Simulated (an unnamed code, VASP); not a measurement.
# Hf3C2F2: VASP beside the unnamed code, part 2 of 2

One calculation is typed for both programs; each brings its own data sets. How far apart do they land? Of the first pair: The structure shown is the start of the unnamed-code relaxation below; VASP solves that cell, so the two are compared at the walk's first step.

VASP 6.6.1 and the unnamed code.

So far: Starting point; the unnamed code: relaxation, LDA.

**3. VASP: single point, LDA, start cell, pair 1**

Level of this step: LDA; plane waves and PAW (F, Hf_pv, C) (VASP).

The same cell, functional (in two slightly different forms), mesh and smearing now go to VASP, with its own data sets.

Lines of VASP's logs that name or quote its potential files are left out.

INCAR

```
SYSTEM = Hf3C2F2
PREC = Accurate
ENCUT = 520
EDIFF = 1E-06
NELM = 120
ISMEAR = -1
SIGMA = 0.05
LREAL = .FALSE.
ALGO = Normal
GGA = CA
NBANDS = 33
LASPH = .TRUE.
LORBIT = 11
LWAVE = .FALSE.
LCHARG = .FALSE.
ISIF = 2
GGA_COMPAT = .FALSE.
KPAR = 2
```

POSCAR

```
Hf3C2F2
1.0
    3.2500000000      0.0000000000      0.0000000000
   -1.6250000000      2.8145830000      0.0000000000
    0.0000000000      0.0000000000     22.3000000000
F Hf C
2 3 2
Direct
    0.6666666075      0.3333332149      0.6636771300
    0.6666666075      0.3333332149      0.3363228700
    0.3333332149      0.6666664298      0.6076233184
    0.6666666075      0.3333332149      0.5000000000
    0.0000000000      0.0000000000      0.3923766816
    0.0000000000      0.0000000000      0.5538116592
    0.3333332149      0.6666664298      0.4461883408
```

KPOINTS

```
Automatic mesh
0
Gamma
12 12 1
0 0 0
```

The projector-augmented-wave data sets are F, Hf_pv and C (LDA family, release 64).

The run is started by

```
$ mpirun -np 2 vasp_std
```

Numbers of over 12 decimals in the logs are rounded to 6 here.

Output:

```text
[banner, memory and clock lines left out]
running    2 mpi-ranks, on    1 nodes
 distrk:  each k-point on    1 cores,    2 groups
 distr:  one band on    1 cores,    1 groups

 POSCAR found type information on POSCAR F HfC
 POSCAR found :  3 types and       7 ions
 LDA part: xc-table for (Slater(with rela. corr.)+CA(PZ))
 , standard interpolation
 POSCAR, INCAR and KPOINTS ok, starting setup
 FFT: planning ... GRIDC
 FFT: planning ... GRID_SOFT
 FFT: planning ... GRID
 WAVECAR not read
 entering main loop
       N       E                     dE             d eps       ncg     rms          rms(c)
DAV:   1     0.350438466095E+03    0.35044E+03   -0.28591E+04  1454   0.139E+03
DAV:   2    -0.530634342733E+02   -0.40350E+03   -0.39682E+03  1578   0.361E+02
DAV:   3    -0.815519792941E+02   -0.28489E+02   -0.28247E+02  1539   0.849E+01
DAV:   4    -0.822325270511E+02   -0.68055E+00   -0.67925E+00  1628   0.145E+01
DAV:   5    -0.822532499288E+02   -0.20723E-01   -0.20714E-01  1604   0.230E+00    0.105E+02
DAV:   6    -0.704646143753E+02    0.11789E+02   -0.65449E+01  1508   0.336E+01    0.716E+01
DAV:   7    -0.705697312838E+02   -0.10512E+00   -0.84139E+00  1577   0.139E+01    0.106E+01
DAV:   8    -0.702657925080E+02    0.30394E+00   -0.22289E+00  1537   0.795E+00    0.254E+00
DAV:   9    -0.702636520353E+02    0.21405E-02   -0.15738E-01  1692   0.185E+00    0.258E+00
DAV:  10    -0.702630242068E+02    0.62783E-03   -0.47877E-03  1611   0.350E-01    0.213E+00
DAV:  11    -0.702580953587E+02    0.49288E-02   -0.25224E-02  1579   0.759E-01    0.116E+00
DAV:  12    -0.702553488373E+02    0.27465E-02   -0.10292E-02  1604   0.440E-01    0.246E-01
DAV:  13    -0.702554737765E+02   -0.12494E-03   -0.81219E-04  1611   0.143E-01    0.108E-01
DAV:  14    -0.702563677681E+02   -0.89399E-03   -0.55876E-04  1425   0.106E-01    0.166E-01
[...]
DAV:  19    -0.702587019951E+02   -0.15631E-03   -0.66855E-06  1314   0.750E-03    0.921E-03
DAV:  20    -0.702587155149E+02   -0.13520E-04   -0.16354E-06  1188   0.463E-03    0.533E-03
DAV:  21    -0.702587323586E+02   -0.16844E-04   -0.19950E-06  1109   0.602E-03    0.473E-03
DAV:  22    -0.702587335965E+02   -0.12379E-05   -0.47075E-07  1057   0.205E-03    0.405E-03
DAV:  23    -0.702587377963E+02   -0.41997E-05   -0.15244E-07   987   0.128E-03    0.137E-03
DAV:  24    -0.702587392420E+02   -0.14457E-05   -0.46000E-08  1018   0.689E-04    0.602E-04
DAV:  25    -0.702587414205E+02   -0.21785E-05   -0.78920E-08   972   0.924E-04    0.156E-03
DAV:  26    -0.702587418424E+02   -0.42188E-06   -0.18501E-08   996   0.479E-04
   1 F= -.70258742E+02 E0= -.70252115E+02  d E =-.132544E-01
```

OUTCAR, selected parts (step 3):

```text
ion  position               nearest neighbor table
   1  0.667  0.333  0.664-   3 2.25   3 2.25   3 2.25
   2  0.667  0.333  0.336-   5 2.25   5 2.25   5 2.25
   3  0.333  0.667  0.608-   6 2.23   6 2.23   6 2.23   1 2.25   1 2.25   1 2.25   4 3.05   4 3.05
                             4 3.05
   4  0.667  0.333  0.500-   7 2.23   6 2.23   7 2.23   6 2.23   7 2.23   6 2.23   3 3.05   5 3.05
                             5 3.05   3 3.05   3 3.05   5 3.05
   5  0.000  0.000  0.392-   7 2.23   7 2.23   7 2.23   2 2.25   2 2.25   2 2.25   4 3.05   4 3.05
                             4 3.05
   6  0.000  0.000  0.554-   3 2.23   4 2.23   4 2.23   3 2.23   3 2.23   4 2.23
   7  0.333  0.667  0.446-   5 2.23   4 2.23   4 2.23   5 2.23   5 2.23   4 2.23

  LATTYP: Found a hexagonal cell.
 ALAT       =     3.2500000000
 C/A-ratio  =     6.8615384615

 Subroutine GETGRP returns: Found 12 space group operations
 (whereof  6 operations were pure point group operations)

The static configuration has the point symmetry C_3v.
 The point group associated with its full space group is D_3d.

 Found     19 irreducible k-points:

   k-points           NKPTS =     19   k-points in BZ     NKDIM =     19   number of bands    NBANDS=     33

   dimension x,y,z NGX =    24 NGY =   24 NGZ =  168
   dimension x,y,z NGXF=    48 NGYF=   48 NGZF=  336

   ENCUT  =  520.0 eV  38.22 Ry    6.18 a.u.   6.04  6.04 41.46*2*pi/ulx,y,z

   NELECT =      52.0000    total number of electrons

 k-points in reciprocal lattice and weights: Automatic mesh
   0.00000000  0.00000000  0.00000000       0.007
   0.08333333 -0.00000000  0.00000000       0.042
   0.16666667  0.00000000  0.00000000       0.042
   0.25000000 -0.00000000  0.00000000       0.042
   0.33333333  0.00000000  0.00000000       0.042
   0.41666667  0.00000000  0.00000000       0.042
   0.50000000 -0.00000000  0.00000000       0.021
   0.08333333  0.08333333  0.00000000       0.042
   0.16666667  0.08333333  0.00000000       0.083
[...]
0.33333333  0.25000000  0.00000000       0.083
   0.33333333  0.33333333  0.00000000       0.014

 average (electrostatic) potential at core
       1 -81.5772       2 -81.5772       3 -42.4419       4 -40.6003       5 -42.4419
       6 -57.6375       7 -57.6375

 E-fermi :   0.9384

 k-point     1 :       0.0000    0.0000    0.0000
  band No.  band energies     occupation
    ...
     23      -1.8901      2.00000
     24      -1.2902      2.00000
     25      -1.2902      2.00000
     26       0.9565      0.82113
     27       0.9565      0.82111
     28       1.6536      0.00000
     29       1.7248      0.00000
     30       2.1381      0.00000
     31       2.3681      0.00000
     32       2.3682      0.00000
    ...

 k-point     2 :       0.0833   -0.0000    0.0000
  band No.  band energies     occupation
    ...
     22      -3.1791      2.00000
     23      -1.8090      2.00000
     24      -1.6949      2.00000
     25      -1.3998      2.00000
     26       0.6761      1.98952
     27       1.1600      0.02352
     28       1.6274      0.00000
     29       1.9177      0.00000
     30       2.0084      0.00000
     31       2.4795      0.00000
    ...

 k-point     3 :       0.1667    0.0000    0.0000
  band No.  band energies     occupation
    ...
     22      -3.0533      2.00000
     23      -2.4856      2.00000
     24      -1.7755      2.00000
     25      -1.6086      2.00000
     26       0.0324      2.00000
     27       1.4046      0.00018
     28       1.7035      0.00000
     29       2.2678      0.00000
     30       2.4949      0.00000
     31       2.8142      0.00000
    ...

  Total        0.5100350      0.5100351      5.3014716     -0.0000000      0.0000000      0.0000000
  in kB        4.0059752      4.0059765     41.6394260     -0.0000000      0.0000000      0.0000000
  external PRESSURE =      16.5504592 kB  Pullay stress =       0.0000000 kB

  energy-cutoff  :      520.00
  volume of cell :      203.99
      direct lattice vectors                 reciprocal lattice vectors
     3.250000000  0.000000000  0.000000000     0.307692308  0.177646209  0.000000000
    -1.625000000  2.814583000  0.000000000     0.000000000  0.355292418  0.000000000
     0.000000000  0.000000000 22.300000000     0.000000000  0.000000000  0.044843049

 POSITION                                       TOTAL-FORCE (eV/Angst)
 -----------------------------------------------------------------------------------
      1.62500      0.93819     14.80000        -0.000000      0.000000      0.258772
      1.62500      0.93819      7.50000        -0.000000     -0.000000     -0.258772
      0.00000      1.87639     13.55000         0.000000     -0.000000     -0.662333
      1.62500      0.93819     11.15000         0.000000     -0.000000     -0.000000
      0.00000      0.00000      8.75000        -0.000000     -0.000000      0.662333
      0.00000      0.00000     12.35000         0.000000     -0.000000      2.788963
      0.00000      1.87639      9.95000        -0.000000     -0.000000     -2.788963
 -----------------------------------------------------------------------------------
    total drift:                               -0.000001      0.001487      0.000035

  FREE ENERGIE OF THE ION-ELECTRON SYSTEM (eV)
  ---------------------------------------------------
  free  energy   TOTEN  =       -70.2587418424 eV

  energy  without entropy=      -70.2454874265  energy(sigma->0) =      -70.25211463

 total charge
# of ion       s       p       d       tot
------------------------------------------
    1        1.728   4.346   0.000   6.074
    2        1.728   4.346   0.000   6.074
    3        0.311   6.523   1.778   8.612
    4        0.345   6.786   1.982   9.112
    5        0.311   6.523   1.778   8.612
    6        0.872   1.592   0.000   2.464
    7        0.872   1.592   0.000   2.464
--------------------------------------------------
tot          6.167  31.708   5.537  43.411

[... 3 further parts left out ...]
```

Harder data sets than Hf_pv exist (the GW ones), and pressures, volumes and forces can shift noticeably with them.

**4. Differences**

Known differences besides the potentials themselves: the two LDA forms differ slightly; the data sets hold 100 valence electrons in the unnamed code (on its default PAW (the set named soft_2) files) and 52 in VASP; the cutoff is 420 eV in the unnamed code and 520 eV in VASP; VASP's log shows a relativistic correction to its local exchange, the unnamed code's none. Total energies have different zeros and are not compared.

Forces (eV/Å; atoms numbered as in POSCAR):

```csv
atom,"unnamed code x, y, z","VASP x, y, z"
F1,"0.000, 0.000, 0.384","0.000, 0.000, 0.259"
F2,"0.000, 0.000, -0.384","0.000, 0.000, -0.259"
Hf3,"0.000, 0.000, -0.772","0.000, 0.000, -0.662"
Hf4,"0.000, 0.000, 0.000","0.000, 0.000, 0.000"
Hf5,"0.000, 0.000, 0.772","0.000, 0.000, 0.662"
C6,"0.000, 0.000, 2.721","0.000, 0.000, 2.789"
C7,"0.000, 0.000, -2.721","0.000, 0.000, -2.789"
```

The forces differ by 56 meV/Å r.m.s., which is 6.3 % of the r.m.s. force of 0.888 eV/Å (both taken over all components). Where the cell holds vacuum, a pressure given here is an average over it and none of the material.

**5. The unnamed code: relaxation, LDA**

This run makes the geometry at which the two programs are then compared.

The structure compared here is the end of the unnamed-code relaxation.

This is the run of step 2 again, met here at its other cell.

**6. VASP: single point, LDA, cell relaxed in part, pair 2**

The same cell, functional (in two slightly different forms), mesh and smearing now go to VASP, with its own data sets.

INCAR: that of step 3 with these lines changed.

```diff
@@ -2,3 +2,3 @@
 PREC = Accurate
-ENCUT = 520
+ENCUT = 600
 EDIFF = 1E-06
```

POSCAR

```
Hf3C2F2
1.0
    3.2379716194      0.0000000000      0.0000000000
   -1.6189858097      2.8041656791      0.0000000000
    0.0000000000      0.0000000000     22.3000000000
F Hf C
2 3 2
Direct
    0.6666666667      0.3333333333      0.6691700413
    0.6666666667      0.3333333333      0.3308299587
    0.3333333333      0.6666666667      0.6111576415
    0.6666666667      0.3333333333      0.5000000000
    0.0000000000      0.0000000000      0.3888423585
    0.0000000000      0.0000000000      0.5617420982
    0.3333333333      0.6666666667      0.4382579018
```

KPOINTS is that of step 3.

The run is started by

```
$ mpirun -np 2 vasp_std
```

Output:

```text
[... set-up lines as in an earlier step ...]
 entering main loop
       N       E                     dE             d eps       ncg     rms          rms(c)
DAV:   1     0.366543951898E+03    0.36654E+03   -0.30356E+04  1446   0.155E+03
DAV:   2    -0.529094436564E+02   -0.41945E+03   -0.41313E+03  1626   0.376E+02
DAV:   3    -0.812612550598E+02   -0.28352E+02   -0.28177E+02  1523   0.859E+01
DAV:   4    -0.819515332227E+02   -0.69028E+00   -0.68914E+00  1708   0.146E+01
[...]
DAV:  22    -0.707206680660E+02   -0.65210E-05   -0.21035E-07   989   0.101E-03    0.246E-04
DAV:  23    -0.707206696000E+02   -0.15340E-05   -0.43874E-08  1004   0.520E-04    0.357E-04
DAV:  24    -0.707206700907E+02   -0.49073E-06   -0.16564E-08   945   0.356E-04
   1 F= -.70720670E+02 E0= -.70713230E+02  d E =-.148803E-01
```

OUTCAR, selected parts (step 6):

```text
  Total       -0.3831863     -0.3831863     -0.4603858      0.0000000      0.0000000      0.0000000
  in kB       -3.0320680     -3.0320680     -3.6429307      0.0000000      0.0000000      0.0000000
  external PRESSURE =      -3.2356889 kB  Pullay stress =       0.0000000 kB

 POSITION                                       TOTAL-FORCE (eV/Angst)
 -----------------------------------------------------------------------------------
      1.61899      0.93472     14.92249        -0.000000      0.000000     -0.121712
      1.61899      0.93472      7.37751         0.000000     -0.000000      0.121712
     -0.00000      1.86944     13.62882        -0.000000     -0.000000      0.105897
      1.61899      0.93472     11.15000        -0.000000      0.000000     -0.000000
      0.00000      0.00000      8.67118        -0.000000      0.000000     -0.105897
      0.00000      0.00000     12.52685        -0.000000     -0.000000      0.032058
     -0.00000      1.86944      9.77315        -0.000000      0.000000     -0.032058
 -----------------------------------------------------------------------------------
    total drift:                               -0.000002      0.000001     -0.000023

  FREE ENERGIE OF THE ION-ELECTRON SYSTEM (eV)
  ---------------------------------------------------
  free  energy   TOTEN  =       -70.7206700907 eV

  energy  without entropy=      -70.7057898195  energy(sigma->0) =      -70.71322996

[... 1 part as in an earlier step ...]

[... 2 further parts left out ...]
[key lines of the parts left out:]
E-fermi :   0.7605
```

**7. Differences**

What differs besides the data sets and the points named for the pairs above, as far as they apply: the data sets hold 100 valence electrons in the unnamed code (on its default PAW (the set named soft_2) files) and 52 in VASP; the cutoff is 420 eV in the unnamed code and 600 eV in VASP; the unnamed code's pressure holds a Pulay correction, VASP's none. Total energies have different zeros and are not compared.

Compared:

```csv
quantity,unnamed code,VASP,difference
pressure (GPa),0.01,-0.32,+0.33
```

Forces (eV/Å; atoms numbered as in POSCAR):

```csv
atom,"unnamed code x, y, z","VASP x, y, z"
F1,"0.000, 0.000, 0.005","0.000, 0.000, -0.122"
F2,"0.000, 0.000, -0.005","0.000, 0.000, 0.122"
Hf3,"0.000, 0.000, -0.009","0.000, 0.000, 0.106"
Hf4,"0.000, 0.000, 0.000","0.000, 0.000, 0.000"
Hf5,"0.000, 0.000, 0.009","0.000, 0.000, -0.106"
C6,"0.000, 0.000, 0.004","0.000, 0.000, 0.032"
C7,"0.000, 0.000, -0.004","0.000, 0.000, -0.032"
```

The forces differ by 53 meV/Å r.m.s., where the r.m.s. force is 0.003 eV/Å in the unnamed code and 0.051 eV/Å in VASP: the atoms lie near their places of rest in the unnamed code, so a percentage would say little (all taken over all components). Where the cell holds vacuum, a pressure given here is an average over it and none of the material.

**8. What came out**

```yaml
r_m_s_force_difference_single_point_lda_start_cell_pair_1: 6.3 % of the r.m.s. force
r_m_s_force_difference_single_point_lda_cell_relaxed_in_part_pair_2: 53 meV/Å
```

**Reading.** The r.m.s. force difference is 53 meV/Å (single point, LDA, cell relaxed in part, pair 2), beyond the 12 meV/Å picked in this series as the mark of a large difference. The data sets hold unlike numbers of valence electrons (100 in the unnamed code and 52 in VASP), so part of the differences may come from the potentials. What causes the difference of the single point, LDA, start cell, pair 1 pair stays open here. What causes the difference of the single point, LDA, cell relaxed in part, pair 2 pair stays open here. How closely two codes agree says nothing of how well the functional describes the real material.

[Lines on the potential files, build, host, timing and source positions are cut from VASP's logs without a mark.]

[Logs are printed without paths, hosts, clocks, repeated set-up lines and the standing remarks that a program may print on its own settings, such as how far it seeks lower states.]

[Hosts, paths, dates, database ids (printed as entryN), source tags and the programs' standing remarks are cut or masked in the printed files.]

[VASP runs that did not converge can be left out without a line of their own.]
